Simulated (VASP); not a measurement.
Given:

```yaml
crystal:
  lattice:
    - [0.00000, 3.16575, 3.16575]
    - [3.16575, 0.00000, 3.16575]
    - [3.16575, 3.16575, 0.00000]
  atoms:
    - { symbol: Hg, position: [0.00000, 0.00000, 0.00000] }
    - { symbol: Se, position: [0.25000, 0.25000, 0.25000] }
```

The numbers are results of HSE06 screened hybrid, VASP's PBE PAW potentials (set 64) (plane waves; VASP), not measurements. Numerical set-up: 520 eV cut-off, 6×6×6 Γ-centred mesh, Gaussian smearing of 0.050 eV, potentials Hg Se.

### Question
Give the stress tensor in GPa (positive for a compressed cell).

### Answer

```
-3.00   0.00   0.00
 0.00  -3.00   0.00
 0.00   0.00  -3.00
```
The pressure is its mean diagonal, -3.00 GPa.

The compound is HgSe in the zinc blende structure. This cell is one point of a volume scan, at 1.03 of the reference volume. The cell's shape comes from a PBE relaxation.
